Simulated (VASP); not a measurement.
# CdBr2 (Fm-3m) in VASP: notebook

Aim: see how the results for CdBr2 move with the level of theory and the settings. Levels: r2SCAN, PBE. Tasks: single point.

All numbers are computed with VASP 6.6.1; they aren't measurements. Logs are shortened: lines on timing, memory, paths and dates and some standing lists are left out, and cuts for length are marked.

## 1. The cell of the first run

Symmetry: Fm-3m, No. 225, cubic system. The conventional cell has a = 7.077 Å, b = 7.077 Å, c = 7.077 Å, α = 90.00°, β = 90.00°, γ = 90.00°. Cd (site symmetry m-3m) has 8 Br at 3.06 Å within 4.0 Å. Br (site symmetry -43m) has 4 Cd at 3.06 Å and 6 Br at 3.54 Å within 4.0 Å.

## 2. Single point, r2SCAN (29.54 Å³/atom)

POSCAR

```
CdBr2
1.0
    0.0000000000      3.5384943346      3.5384943346
    3.5384943346      0.0000000000      3.5384943346
    3.5384943346      3.5384943346      0.0000000000
Cd Br
1 2
Direct
    0.0000000000      0.0000000000      0.0000000000
    0.2500000000      0.2500000000      0.2500000000
    0.7500000000      0.7500000000      0.7500000000
```

INCAR.step1

```
SYSTEM = CdBr2
ALGO     = Normal         ! electronic algorithm
EDIFF    = 1E-5           ! SCF threshold, eV
ENCUT    = 550            ! plane-wave cutoff, eV
GGA      = PE             ! functional
GGA_COMPAT= .FALSE.      
ISMEAR   = 0              ! smearing method
LASPH    = .TRUE.         ! aspherical terms in the spheres
LCHARG   = .FALSE.        ! write CHGCAR
LREAL    = .FALSE.        ! projectors in reciprocal space
LWAVE    = .TRUE.         ! write WAVECAR
NBANDS   = 20             ! bands
NELM     = 120            ! most SCF steps
PREC     = Accurate       ! precision mode
SIGMA    = 0.01           ! smearing width, eV
```

INCAR.step2

```
SYSTEM = CdBr2
ALGO     = Normal         ! electronic algorithm
EDIFF    = 1E-6           ! SCF threshold, eV
ENCUT    = 550            ! plane-wave cutoff, eV
GGA_COMPAT= .FALSE.      
ISIF     = 2              ! what is computed and relaxed
ISMEAR   = 0              ! smearing method
ISTART   = 1            
LASPH    = .TRUE.         ! aspherical terms in the spheres
LCHARG   = .FALSE.        ! write CHGCAR
LMIXTAU  = .TRUE.       
LREAL    = .FALSE.        ! projectors in reciprocal space
LWAVE    = .FALSE.        ! write WAVECAR
METAGGA  = R2SCAN         ! meta-GGA
NBANDS   = 20             ! bands
NELM     = 120            ! most SCF steps
PREC     = Accurate       ! precision mode
SIGMA    = 0.01           ! smearing width, eV
```

KPOINTS

```
k-points
0
G
  6 6 6
  0 0 0
```

Potentials or basis: VASP PAW PBE potentials, release 64 (Cd, Br).

Started as:

```console
$ cat potpaw_PBE.64/Cd/POTCAR potpaw_PBE.64/Br/POTCAR > POTCAR
$ cp INCAR.step1 INCAR
$ mpirun -np 1 vasp_std > vasp.out
$ cp INCAR.step2 INCAR
$ mpirun -np 1 vasp_std > vasp.out
```

OUTCAR:

```text
SYSTEM = CdBr2
   EDIFF = 1E-6
   ENCUT = 550
   ISIF = 2
   ISMEAR = 0
   ISTART = 1
   LASPH = .TRUE.
   LREAL = .FALSE.
   METAGGA = R2SCAN
   NELM = 120
   PREC = Accurate

 ion  position               nearest neighbor table
   1  0.000  0.000  0.000-   3 3.06   3 3.06   3 3.06   2 3.06   3 3.06   2 3.06   2 3.06   2 3.06

   2  0.250  0.250  0.250-   1 3.06   1 3.06   1 3.06   1 3.06
   3  0.750  0.750  0.750-   1 3.06   1 3.06   1 3.06   1 3.06

  LATTYP: Found a face centered cubic cell.
 ALAT       =     7.0769886692

  Lattice vectors:

 A1 = (   0.0000000000,   3.5384943346,   3.5384943346)
 A2 = (   3.5384943346,   0.0000000000,   3.5384943346)
 A3 = (   3.5384943346,   3.5384943346,   0.0000000000)

Analysis of symmetry for initial positions (statically):
=====================================================================
 Subroutine PRICEL returns:
 Original cell was already a primitive cell.

 Routine SETGRP: Setting up the symmetry group for a
 face centered cubic supercell.

 Subroutine GETGRP returns: Found 48 space group operations
 (whereof 48 operations were pure point group operations)
 out of a pool of 48 trial point group operations.

The static configuration has the point symmetry O_h .

Analysis of symmetry for dynamics (positions and initial velocities):
=====================================================================
 Subroutine PRICEL returns:
 Original cell was already a primitive cell.

 Routine SETGRP: Setting up the symmetry group for a
 face centered cubic supercell.

 Subroutine GETGRP returns: Found 48 space group operations
 (whereof 48 operations were pure point group operations)
 out of a pool of 48 trial point group operations.

The dynamic configuration has the point symmetry O_h .

 Subroutine INISYM returns: Found 48 space group operations
 (whereof 48 operations are pure point group operations),
 and found     1 'primitive' translations

----------------------------------------------------------------------------------------

                                     Primitive cell

  volume of cell :      88.6106

  direct lattice vectors                    reciprocal lattice vectors
     0.000000000  3.538494335  3.538494335    -0.141303038  0.141303038  0.141303038
     3.538494335  0.000000000  3.538494335     0.141303038 -0.141303038  0.141303038
     3.538494335  3.538494335  0.000000000     0.141303038  0.141303038 -0.141303038

  length of vectors
     5.004186678  5.004186678  5.004186678     0.244744041  0.244744041  0.244744041

  position of ions in fractional coordinates (direct lattice)
     0.000000000  0.000000000  0.000000000
     0.250000000  0.250000000  0.250000000
     0.750000000  0.750000000  0.750000000

  ion indices of the primitive-cell ions
   primitive index   ion index
                 1           1
                 2           2
                 3           3

----------------------------------------------------------------------------------------

 KPOINTS: k-points

Automatic generation of k-mesh.
 Grid dimensions read from file:
 generate k-points for:    6    6    6

 Generating k-lattice:

  Cartesian coordinates                     Fractional coordinates (reciprocal lattice)
    -0.023550506  0.023550506  0.023550506     0.166666667  0.000000000  0.000000000
     0.023550506 -0.023550506  0.023550506     0.000000000  0.166666667  0.000000000
     0.023550506  0.023550506 -0.023550506     0.000000000  0.000000000  0.166666667

  Length of vectors
     0.040790674  0.040790674  0.040790674

  Shift w.r.t. Gamma in fractional coordinates (k-lattice)
     0.000000000  0.000000000  0.000000000

 Subroutine IBZKPT returns following result:
 ===========================================

 Found     16 irreducible k-points:

 Following reciprocal coordinates:
            Coordinates               Weight
  0.000000  0.000000  0.000000      1.000000
  0.166667  0.000000  0.000000      8.000000
  0.333333  0.000000  0.000000      8.000000
  0.500000  0.000000  0.000000      4.000000
  0.166667  0.166667  0.000000      6.000000
  0.333333  0.166667  0.000000     24.000000
[... 8 lines left out ...]
 -0.333333  0.333333  0.166667     24.000000
 -0.333333  0.500000  0.166667     12.000000
   k-points           NKPTS =     16   k-points in BZ     NKDIM =     16   number of bands    NBANDS=     20
   number of dos      NEDOS =    301   number of ions     NIONS =      3
   total plane-waves  NPLWV =  64000
   dimension x,y,z NGX =    40 NGY =   40 NGZ =   40
   dimension x,y,z NGXF=    80 NGYF=   80 NGZF=   80
   ions per type =               1   2
   NGX,Y,Z   is equivalent  to a cutoff of  13.29, 13.29, 13.29 a.u.
   NGXF,Y,Z  is equivalent  to a cutoff of  26.58, 26.58, 26.58 a.u.
 SYSTEM =  CdBr2
   PREC   = accura    normal or accurate (medium, high low for compatibility)
   ISTART =      1    job   : 0-new  1-cont  2-samecut
   ICHARG =      0    charge: 1-file 2-atom 10-const
   ISPIN  =      1    spin polarized calculation?
   LNONCOLLINEAR =      F non collinear calculations
   LSORBIT =      F    spin-orbit coupling
   LASPH  =      T    aspherical Exc in radial PAW
   ENCUT  =  550.0 eV  40.42 Ry    6.36 a.u.   9.57  9.57  9.57*2*pi/ulx,y,z
   NELM   =    120;   NELMIN=  2; NELMDL=  0     # of ELM steps
   EDIFF  = 0.1E-05   stopping-criterion for ELM
   LREAL  =      F    real-space projection
   EDIFFG = 0.1E-04   stopping-criterion for IOM
   NSW    =      0    number of steps for IOM
   IBRION =     -1    ionic relax: 0-MD 1-quasi-New 2-CG
   NFREE  =      0    steps in history (QN), initial steepest desc. (CG)
   ISIF   =      2    stress and relaxation
   ISYM   =      2    0-nonsym 1-usesym 2-fastsym
   POTIM  = 0.5000    time-step for ionic-motion
   TEBEG  =    0.0;   TEEND  =   0.0 temperature during run
   PSTRESS=    0.0 pullay stress
   NELECT =      26.0000    total number of electrons
   NUPDOWN=      -1.0000    fix difference up-down
   EMIN   =  10.00;   EMAX   =-10.00  energy-range for DOS
   EFERMI =   0.00;   METHOD = LEGACY
   ISMEAR =     0;   SIGMA  =   0.01  broadening in eV -4-tet -1-fermi 0-gaus
   EFERMI_NEDOS =   21; number of points for ismear=-14 and -15
   IALGO  =     38    algorithm
   IMIX   =      4    mixing-type and parameters
     AMIX     =   0.40;   BMIX     =  1.00
     AMIX_MAG =   1.60;   BMIX_MAG =  1.00
  volume/ion in A,a.u.               =      29.54       199.32
  Fermi-wavevector in a.u.,A,eV,Ry     =   1.087854  2.055747 16.101505  1.183427
  Thomas-Fermi vector in A             =   2.224023
   LORBIT       =      0    0 simple, 1 ext, 2 COOP (PROOUT), +10 PAW based schemes
   METAGGA = R2SCAN    functional components
   LHFCALC =     F    Hartree Fock is set to
   AEXX    =    0.0000 exact exchange contribution
   IVDW    =     0    specifies the selected vdW correction
   LEPSILON=     F    determine dielectric tensor
   LRPA    =     F    only Hartree local field effects (RPA)
 non-spin polarized calculation
 Gauss-broadening in eV      SIGMA  =   0.01
  energy-cutoff  :      550.00
  volume of cell :       88.61
 maximum number of plane-waves:      2637
 NGX is ok and might be reduce to    40
   NGX = 19   NGY = 19   NGZ = 19

 number of electron      26.0000002 magnetization

 Free energy of the ion-electron system (eV)
  ---------------------------------------------------
  ext. energy  EPLUGINS =         0.00000000
  ---------------------------------------------------
  free energy    TOTEN  =       -48.82466238 eV

  energy without entropy =      -48.82466238  energy(sigma->0) =      -48.82466238

 E-fermi :   0.1950     XC(G=0):  -9.1442

 val. band max:        0.0775063984   @ k =   0.5000   0.5000   0.0000
 cond. band min:       0.8224309447   @ k =   0.0000   0.0000   0.0000
 fundamental gap:      0.7449245463
 Fermi energy:         0.1950209741

 k-point     1 :       0.0000    0.0000    0.0000
  band No.  band energies     occupation
      1     -14.6257      2.00000
      2     -13.4051      2.00000
      3      -7.9822      2.00000
      4      -7.9822      2.00000
      5      -7.9822      2.00000
      6      -7.8277      2.00000
[... 12 lines left out ...]
     19       8.9010      0.00000
     20       8.9010      0.00000

 k-point     2 :       0.1667    0.0000    0.0000
  band No.  band energies     occupation
      1     -14.5412      2.00000
      2     -13.4950      2.00000
      3      -7.9691      2.00000
      4      -7.9691      2.00000
      5      -7.9124      2.00000
      6      -7.8286      2.00000
[... 12 lines left out ...]
     19       9.3125      0.00000
     20       9.7866      0.00000

 k-point     3 :       0.3333    0.0000    0.0000
  band No.  band energies     occupation
      1     -14.3167      2.00000
      2     -13.7235      2.00000
      3      -7.9466      2.00000
      4      -7.9466      2.00000
      5      -7.8261      2.00000
      6      -7.8261      2.00000
[... 12 lines left out ...]
     19      10.2206      0.00000
     20      10.4233      0.00000

 k-point     4 :       0.5000    0.0000    0.0000
  band No.  band energies     occupation
      1     -14.0453      2.00000
      2     -13.9938      2.00000
      3      -7.9380      2.00000
      4      -7.9380      2.00000
      5      -7.8220      2.00000
      6      -7.8220      2.00000
[... 12 lines left out ...]
     19      10.3232      0.00000
     20      10.3232      0.00000

 k-point     5 :       0.1667    0.1667    0.0000
  band No.  band energies     occupation
      1     -14.5173      2.00000
      2     -13.5165      2.00000
      3      -7.9588      2.00000
      4      -7.9588      2.00000
      5      -7.8995      2.00000
      6      -7.8357      2.00000
[... 12 lines left out ...]
     19       9.6199      0.00000
     20      10.0580      0.00000
[... 169 lines left out ...]
      6      -7.8126      2.00000
[... 12 lines left out ...]
     19      10.0702      0.00000
     20      10.5736      0.00000

 k-point    14 :       0.5000    0.3333    0.1667
  band No.  band energies     occupation
      1     -14.1946      2.00000
      2     -13.8159      2.00000
      3      -7.9106      2.00000
      4      -7.8901      2.00000
      5      -7.8425      2.00000
      6      -7.8179      2.00000
[... 12 lines left out ...]
     19      10.5231      0.00000
     20      11.5285      0.00000

 k-point    15 :      -0.3333    0.3333    0.1667
  band No.  band energies     occupation
      1     -14.0062      2.00000
      2     -13.9931      2.00000
      3      -7.8981      2.00000
      4      -7.8644      2.00000
      5      -7.8267      2.00000
      6      -7.8202      2.00000
[... 12 lines left out ...]
     19      11.0399      0.00000
     20      11.5219      0.00000

 k-point    16 :      -0.3333    0.5000    0.1667
  band No.  band energies     occupation
      1     -14.0757      2.00000
      2     -13.9072      2.00000
      3      -7.8804      2.00000
      4      -7.8579      2.00000
      5      -7.8452      2.00000
      6      -7.8213      2.00000
[... 12 lines left out ...]
     19      10.8839      0.00000
     20      11.0974      0.00000

------------------------ aborting loop because EDIFF is reached ----------------------------------------

  FORCE on cell =-STRESS in cart. coord.  units (eV):
  Direction    XX          YY          ZZ          XY          YZ          ZX
  --------------------------------------------------------------------------------------
  -------------------------------------------------------------------------------------
  Total       -1.2261470     -1.2261470     -1.2261470      0.0000000      0.0000000      0.0000000
  in kB      -22.1700972    -22.1700972    -22.1700972      0.0000000      0.0000000      0.0000000
  external PRESSURE =     -22.1700972 kB  Pullay stress =       0.0000000 kB

 VOLUME and BASIS-vectors are now :
 -----------------------------------------------------------------------------
  energy-cutoff  :      550.00
  volume of cell :       88.61
      direct lattice vectors                 reciprocal lattice vectors
     0.000000000  3.538494335  3.538494335    -0.141303038  0.141303038  0.141303038
     3.538494335  0.000000000  3.538494335     0.141303038 -0.141303038  0.141303038
     3.538494335  3.538494335  0.000000000     0.141303038  0.141303038 -0.141303038

 POSITION                                       TOTAL-FORCE (eV/Angst)
 -----------------------------------------------------------------------------------
      0.00000      0.00000      0.00000         0.000000      0.000000      0.000000
      1.76925      1.76925      1.76925        -0.000000      0.000000      0.000000
      5.30774      5.30774      5.30774        -0.000000     -0.000000     -0.000000
 -----------------------------------------------------------------------------------
    total drift:                               -0.000000      0.000000      0.000000

  FREE ENERGIE OF THE ION-ELECTRON SYSTEM (eV)
  ---------------------------------------------------
  free  energy   TOTEN  =       -48.8246623799 eV

  energy  without entropy=      -48.8246623799  energy(sigma->0) =      -48.82466238
```

Run time: 3.6 min. Hardware: 1 thread of Intel Xeon (Emerald Rapids), shared host; peak memory 0.27 GiB.

What came out:

```
Free energy            : -48.8247 eV
Pressure               : -2.2 GPa
Band gap on the k mesh : 0.74 eV (least direct gap 1.58 eV)
```

Caveat: the structure was generated, so it needn't be the stable form of CdBr2; semilocal functionals underestimate gaps, and a narrow one can read as zero; the PAW data sets were made with another functional, which shifts forces and pressure a little.

## 3. Single point, PBE (29.56 Å³/atom)

INCAR

```
ALGO     = Normal         # electronic algorithm
EDIFF    = 1E-6           # SCF threshold, eV
ENCUT    = 500            # plane-wave cutoff, eV
GGA      = PE             # functional
GGA_COMPAT= F            
ISIF     = 2              # what is computed and relaxed
ISMEAR   = 0              # smearing method
LASPH    = T              # aspherical terms in the spheres
LCHARG   = F              # write CHGCAR
LREAL    = F              # projectors in reciprocal space
LWAVE    = F              # write WAVECAR
NBANDS   = 20             # bands
NELM     = 120            # most SCF steps
PREC     = Accurate       # precision mode
SIGMA    = 0.01           # smearing width, eV
```

KPOINTS

```
k-points
0
Gamma
  6 6 6
```

POSCAR

```
CdBr2
1.0
    0.0000000000      3.5395056656      3.5395056656
    3.5395056656      0.0000000000      3.5395056656
    3.5395056656      3.5395056656      0.0000000000
Cd Br
1 2
Direct
    0.0000000000      0.0000000000      0.0000000000
    0.2500000000      0.2500000000      0.2500000000
    0.7500000000      0.7500000000      0.7500000000
```

Potentials or basis: VASP PAW PBE potentials, release 64 (Cd, Br).

Started as:

```console
$ cat potpaw_PBE.64/Cd/POTCAR potpaw_PBE.64/Br/POTCAR > POTCAR
$ mpirun -np 1 vasp_std > vasp.out
```

Wall time 27 s (1 thread of Intel Xeon (Emerald Rapids), shared host); peak memory 0.24 GiB.

It converged, with:

| Property | Result |
| --- | --- |
| Free energy | -5.7642 eV |
| Pressure | -1.0 GPa |
| Band gap on the k mesh | 0.17 eV (least direct gap 0.99 eV) |

Levels at points of the mesh, in eV from the valence-band top:
| k point | band 9 | band 10 | band 11 | band 12 | band 13 | band 14 | band 15 | band 16 | band 17 | band 18 |
| --- | --- | --- | --- | --- | --- | --- | --- | --- | --- | --- |
| (0.00, 0.00, 0.00) | -1.98 | -1.98 | -0.83 | -0.83 | -0.83 | 0.17 | 4.82 | 4.82 | 4.82 | 8.20 |
| (0.50, 0.00, 0.00) | -2.16 | -2.00 | -2.00 | -1.43 | -1.43 | 2.76 | 6.75 | 6.75 | 6.80 | 9.23 |
| (0.50, 0.50, 0.00) | -3.14 | -3.14 | -0.16 | -0.16 | 0.00 | 1.85 | 5.07 | 7.86 | 8.25 | 8.25 |

Caveat: the structure was generated, so it needn't be the stable form of CdBr2; semilocal functionals underestimate gaps, and a narrow one can read as zero. A k mesh can miss the band edges.

(Continued in part 2 of 2.)
